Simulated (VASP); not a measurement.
Level of theory: PBE GGA, VASP's PBE PAW potentials (set 64) (plane waves; VASP).

VASP input:

INCAR:
```
SYSTEM = Al3Ni2
PREC = Accurate
ENCUT = 400
EDIFF = 1E-7
NELM = 100
ALGO = Normal
LREAL = .FALSE.
LASPH = .TRUE.
ISMEAR = 0
SIGMA = 0.05
GGA = PE
LMAXMIX = 4
LWAVE = .FALSE.
LCHARG = .FALSE.
LORBIT = 11
ICHARG = 11
```

### KPOINTS
```
k-points along high-symmetry lines
10
Line-mode
Reciprocal
  0.000000   0.000000   0.000000 ! GAMMA
  0.500000   0.000000   0.000000 ! M

  0.500000   0.000000   0.000000 ! M
  0.333333   0.333333   0.000000 ! K

  0.333333   0.333333   0.000000 ! K
  0.000000   0.000000   0.000000 ! GAMMA

  0.000000   0.000000   0.000000 ! GAMMA
  0.000000   0.000000   0.500000 ! A

  0.000000   0.000000   0.500000 ! A
  0.500000   0.000000   0.500000 ! L

  0.500000   0.000000   0.500000 ! L
  0.333333   0.333333   0.500000 ! H

  0.333333   0.333333   0.500000 ! H
  0.000000   0.000000   0.500000 ! A

  0.500000   0.000000   0.500000 ! L
  0.500000   0.000000   0.000000 ! M

  0.333333   0.333333   0.500000 ! H
  0.333333   0.333333   0.000000 ! K
```

File POSCAR:
```
Al3Ni2
1
    2.0182943719    -3.4957888682     0.0000000000
    2.0182943719     3.4957888682    -0.0000000000
    0.0000000000     0.0000000000     4.9181079537
Al Ni
3 2
Direct
  1.0000000000   0.0000000000   0.0000000000
  0.3333330000   0.6666670000   0.6474911796
  0.6666670000   0.3333330000   0.3525088204
  0.3333330000   0.6666670000   0.1467833501
  0.6666670000   0.3333330000   0.8532166499
```

POTCAR, in this order: Al Ni (PBE.64 set). Program: vasp_std. Read from the step before: CHGCAR.

Task: What will the output report for the number of irreducible k-points (NKPTS), number of bands (NBANDS), largest plane-wave count, number of space-group operations, FFT grid (NGX, NGY, NGZ)?

Result: 
```
Item                                           Value
--------------------------------------  ------------
number of irreducible k-points (NKPTS)            90
number of bands (NBANDS)                          18
largest plane-wave count                        1288
number of space-group operations                  12
FFT grid (NGX, NGY, NGZ)                28 × 28 × 32
```

The compound is Al3Ni2 in the sg164 structure. It was relaxed first. The run is not spin-polarised, so no magnetic state was tried. The electron count is odd and the run is not spin-polarised, which forces a metal.
